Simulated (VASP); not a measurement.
**A VASP 6.6.1 single-point calculation on LaBi**

INCAR

```
EDIFF = 1E-7
ISMEAR = -1
ALGO = Damped
NBANDS = 20
NSW = 0
NELM = 59
GGA = PE
SIGMA = 0.02
TIME = 8
PREC = Accurate
IBRION = -1
LREAL = .FALSE.
LWAVE = .FALSE.
ENCUT = 520
ISIF = 2
LCHARG = .FALSE.
LASPH = .TRUE.
```

KPOINTS

```
KPOINTS created by Atomic Simulation Environment
0
Gamma
6 6 6
0 0 0
```

POSCAR

```
La Bi
 1.0000000000000000
    -0.0000000000000000    3.3299842441066998    3.3299842441066998
     3.3299842441066998   -0.0000000000000000    3.3299842441066998
     3.3299842441066998    3.3299842441066998   -0.0000000000000000
 La  Bi
   1   1
Cartesian
  0.0000000000000000  0.0000000000000000  0.0000000000000000
  3.3299842441066994  3.3299842441066994  3.3299842441066994
```

The recommended PBE PAW datasets give the neutral cell 26 valence electrons.

Command

```
mpirun -np 1 vasp_std
```

OSZICAR

```
N       E                     dE             d eps       ncg     rms           ort
DAV:   1     0.368415499096E+03    0.36842E+03   -0.11016E+04   320   0.205E+03
DAV:   2     0.139498935029E+03   -0.22892E+03   -0.20252E+03   320   0.414E+02
DAV:   3     0.302197465763E+02   -0.10928E+03   -0.10550E+03   320   0.247E+02
DAV:   4     0.272621367885E+01   -0.27494E+02   -0.26786E+02   320   0.145E+02
DAV:   5    -0.345543670499E+01   -0.61817E+01   -0.58780E+01   320   0.620E+01
SDA:   6     0.242621612652E+01    0.58817E+01   -0.44199E+03   320   0.552E+02   0.000E+00
DMP:   7     0.368957612404E+03    0.36653E+03   -0.59369E+04   320   0.727E+03  -0.440E+02
DMP:   8     0.277435161653E+04    0.24054E+04   -0.11751E+06   320   0.147E+05  -0.897E+02
DMP:   9     0.542799079007E+03   -0.22316E+04   -0.91728E+04   320   0.113E+04  -0.590E+02
DMP:  10     0.128920913588E+04    0.74641E+03   -0.67724E+05   320   0.847E+04   0.121E+01
...
DMP:  51     0.150481852770E+04   -0.67267E+02   -0.11570E+05   320   0.137E+04  -0.232E+03
DMP:  52     0.152527334894E+04    0.20455E+02   -0.11672E+05   320   0.138E+04  -0.231E+03
DMP:  53     0.152371020549E+04   -0.15631E+01   -0.11432E+05   320   0.135E+04  -0.229E+03
DMP:  54     0.152447407631E+04    0.76387E+00   -0.11044E+05   320   0.131E+04  -0.223E+03
DMP:  55     0.151491674304E+04   -0.95573E+01   -0.11032E+05   320   0.130E+04  -0.228E+03
DMP:  56     0.152156350700E+04    0.66468E+01   -0.10851E+05   320   0.128E+04  -0.219E+03
DMP:  57     0.145322746244E+04   -0.68336E+02   -0.99842E+04   320   0.118E+04  -0.216E+03
DMP:  58     0.154276165257E+04    0.89534E+02   -0.10491E+05   320   0.124E+04  -0.210E+03
DMP:  59     0.142631690335E+04   -0.11644E+03   -0.96017E+04   320   0.113E+04  -0.210E+03
   1 F= 0.14263169E+04 E0= 0.14263169E+04  d E =0.000000E+00
```

Standard output (part)

```
POSCAR found type information on POSCAR LaBi
 POSCAR found :  2 types and       2 ions
 LDA part: xc-table for (Slater+PW92), standard interpolation
 POSCAR, INCAR and KPOINTS ok, starting setup
 WAVECAR not read
 entering main loop
 final diagonalization occupied
|     The electronic self-consistency was not achieved in the given           |
|     number of steps (NELM). The forces and other quantities evaluated       |
|     might not be reliable so examine the results carefully. If you find     |
|     spurious results, we suggest increasing NELM, if you were close to      |
|     convergence or switching to a different ALGO or adjusting the           |
|     density mixing parameters otherwise.                                    |
```

It didn't converge.

Q: Why shouldn't this run be trusted?

A: Damping step far too long. It didn't converge.

Run time: the VASP run behind this (2 atoms in its input) lasted 36 s of wall time on one MPI rank of Intel Xeon 6975P-C. The host was shared with other jobs, which can slow a run.
